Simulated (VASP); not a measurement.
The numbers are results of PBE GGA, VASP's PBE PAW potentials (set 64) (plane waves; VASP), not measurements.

Input for VASP

KPOINTS:
```
Automatic mesh
0
Gamma
9 9 9
0 0 0
```

**INCAR**
```
ALGO=Normal
EDIFF=1E-7
ENCUT=520
GGA=PE
ISIF=2
ISMEAR=-5
LASPH=T
LCHARG=T
LMAXMIX=4
LORBIT=11
LREAL=F
LWAVE=F
NEDOS=601
NELM=100
PREC=Accurate
SYSTEM=MgSe
```

POSCAR:
```
MgSe
1
    0.0000000000     2.7521041350     2.7521041350
    2.7521041350     0.0000000000     2.7521041350
    2.7521041350     2.7521041350     0.0000000000
Mg Se
1 1
Direct
  0.0000000000   0.0000000000   0.0000000000
  0.5000000000   0.5000000000   0.5000000000
```

POTCAR, in this order: Mg Se (PBE.64 set). Program: vasp_std.

The resulting files:

OSZICAR:
```
       N       E                     dE             d eps       ncg     rms          rms(c)
DAV:   1     0.253190482715E+02    0.25319E+02   -0.36635E+03   568   0.810E+02
DAV:   2    -0.669906654265E+01   -0.32018E+02   -0.31365E+02   736   0.997E+01
DAV:   3    -0.779872247023E+01   -0.10997E+01   -0.10997E+01   704   0.260E+01
DAV:   4    -0.780217062226E+01   -0.34482E-02   -0.34482E-02   856   0.168E+00
DAV:   5    -0.780217337910E+01   -0.27568E-05   -0.27568E-05   736   0.404E-02    0.294E+00
DAV:   6    -0.753518761234E+01    0.26699E+00   -0.57032E-01   600   0.351E+00    0.186E+00
DAV:   7    -0.749138438825E+01    0.43803E-01   -0.23412E-01   728   0.241E+00    0.934E-01
DAV:   8    -0.749079540028E+01    0.58899E-03   -0.96290E-03   632   0.719E-01    0.213E-01
DAV:   9    -0.749075553985E+01    0.39860E-04   -0.13647E-04   776   0.879E-02    0.126E-01
DAV:  10    -0.749077534228E+01   -0.19802E-04   -0.17566E-04   696   0.738E-02    0.274E-02
DAV:  11    -0.749076980471E+01    0.55376E-05   -0.23950E-05   680   0.242E-02    0.104E-02
DAV:  12    -0.749076990908E+01   -0.10437E-06   -0.20578E-06   752   0.851E-03    0.174E-03
DAV:  13    -0.749076986382E+01    0.45253E-07   -0.15745E-08   352   0.114E-03
   1 F= -.74907699E+01 E0= -.74907699E+01  d E =0.000000E+00
```

OUTCAR:
```
------------------------ aborting loop because EDIFF is reached ----------------------------------------
  FORCE on cell =-STRESS in cart. coord.  units (eV):
  Direction    XX          YY          ZZ          XY          YZ          ZX
  --------------------------------------------------------------------------------------
  Total        0.0028600      0.0028600      0.0028600     -0.0000000      0.0000000     -0.0000000
  in kB        0.1099155      0.1099155      0.1099155     -0.0000000      0.0000000     -0.0000000
  external PRESSURE =       0.1099155 kB  Pullay stress =       0.0000000 kB
  volume of cell :       41.69
      direct lattice vectors                 reciprocal lattice vectors
     0.000000000  2.752104135  2.752104135    -0.181679172  0.181679172  0.181679172
     2.752104135  0.000000000  2.752104135     0.181679172 -0.181679172  0.181679172
     2.752104135  2.752104135  0.000000000     0.181679172  0.181679172 -0.181679172
 POSITION                                       TOTAL-FORCE (eV/Angst)
 -----------------------------------------------------------------------------------
      0.00000      0.00000      0.00000         0.000000     -0.000000     -0.000000
      2.75210      2.75210      2.75210        -0.000000      0.000000      0.000000
 -----------------------------------------------------------------------------------
    total drift:                               -0.000000     -0.000000      0.000000
  FREE ENERGIE OF THE ION-ELECTRON SYSTEM (eV)
  ---------------------------------------------------
  free  energy   TOTEN  =        -7.4907698638 eV

  energy  without entropy=       -7.4907698638  energy(sigma->0) =       -7.49076986

 total charge

# of ion       s       p       d       tot
------------------------------------------
    1        0.140   0.116   0.032   0.287
    2        1.435   2.490   0.011   3.936
--------------------------------------------------
tot          1.574   2.606   0.043   4.223
```
(Selected blocks of OUTCAR.)

### OUTCAR
```
 val. band max:        2.9851605998   @ k =   0.0000   0.0000   0.0000

 cond. band min:       4.8651616626   @ k =   0.4444   0.4444   0.0000


 Fermi energy:         3.0102958711

 k-point     1 :       0.0000    0.0000    0.0000
  band No.  band energies     occupation
      1      -9.8005      2.00000
      2       2.9852      2.00000
      3       2.9852      2.00000
      4       2.9852      2.00000
      5       5.3900      0.00000
      6      10.4065      0.00000
      7      10.4065      0.00000
      8      10.4065      0.00000

 k-point     2 :       0.1111    0.0000    0.0000
  band No.  band energies     occupation
      1      -9.7003      2.00000
      2       1.9784      2.00000
      3       2.9089      2.00000
      4       2.9089      2.00000
      5       6.2287      0.00000
      6      10.1033      0.00000
      7      10.5956      0.00000
      8      10.5956      0.00000

 k-point     3 :       0.2222    0.0000    0.0000
  band No.  band energies     occupation
      1      -9.4253      2.00000
      2       0.4147      2.00000
      3       2.7324      2.00000
      4       2.7324      2.00000
      5       6.9698      0.00000
      6      10.2109      0.00000
      7      10.2109      0.00000
      8      10.3586      0.00000

 k-point     4 :       0.3333    0.0000    0.0000
  band No.  band energies     occupation
      1      -9.0639      2.00000
      2      -0.9181      2.00000
      3       2.5546      2.00000
      4       2.5546      2.00000
      5       6.9404      0.00000
      6       9.4925      0.00000
      7       9.4925      0.00000
      8      11.3169      0.00000

 k-point     5 :       0.4444    0.0000    0.0000
  band No.  band energies     occupation
      1      -8.7882      2.00000
      2      -1.7031      2.00000
      3       2.4492      2.00000
      4       2.4492      2.00000
      5       6.7977      0.00000
      6       9.0973      0.00000
      7       9.0973      0.00000
...
```

The compound is MgSe in the rock salt structure. It was relaxed first.
